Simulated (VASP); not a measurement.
The system is HfTeSe.

```xyz
3
Lattice="4.3860 0.0000 0.0000 0.0000 4.3860 0.0000 0.0000 0.0000 4.9271" Properties=species:S:1:pos:R:3 pbc="T T T"
Hf    0.0000    0.0000    0.0000
Te    0.0000    0.0000    2.4636
Se    2.1930    2.1930    0.0000
```

The cell was built by a generator and needn't be a form met in nature.

- Program: VASP 6.6.1
- Task: relaxation of cell and atoms
- Functional: PBE
- Potentials or basis: VASP PAW PBE potentials, release 64 (Hf_pv, Te, Se)
- Cutoff: 520 eV
- k mesh: 4 × 4 × 3
- Occupations: gaussian, width 0.15 eV
- Spin: no spin polarisation

At the start: pressure 4.8 GPa; volume 31.59 Å³/atom.

Q: Where does the relaxation end?

A: Over 9 steps the energy falls by 767.6 meV/atom and the volume is 26.82 Å³/atom (-15.1 %); space group P4/mmm (No. 123, to 0.05 Å).

The path:
| step | energy change (eV) | largest force (eV/Å) | pressure (GPa) | volume (Å³) |
| --- | --- | --- | --- | --- |
| 1 | 0.0000 | 0.0000 | 4.80 | 94.78 |
| 2 | -1.3074 | 0.0000 | -10.44 | 102.66 |
| 3 | -1.5254 | 0.0000 | -9.47 | 100.14 |
| 4 | -2.2572 | 0.0000 | 2.33 | 78.44 |
| 5 | -2.2935 | 0.0000 | -0.69 | 81.56 |
| 6 | -2.2927 | 0.0000 | -1.16 | 81.92 |
| 7 | -2.3022 | 0.0000 | -0.39 | 81.14 |
| 8 | -2.3022 | 0.0000 | -0.43 | 81.14 |
| 9 | -2.3028 | 0.0000 | 0.23 | 80.47 |

Final structure:
```
Hf Te Se
1.0
     3.75054    0.00000    0.00000
     0.00000    3.75054    0.00000
     0.00000    0.00000    5.72096
Hf Te Se
1 1 1
Direct
  0.00000 0.00000 0.00000
  0.00000 0.00000 0.50000
  0.50000 0.50000 0.00000
```

Timing: the PBE cell relaxation behind this (3 atoms in its input) took 21 s of wall time on 2 MPI ranks of AMD EPYC 9R45 (Zen 5). Launch command: `mpirun -np 2 vasp_std > vasp.out`. The host was shared with other jobs.
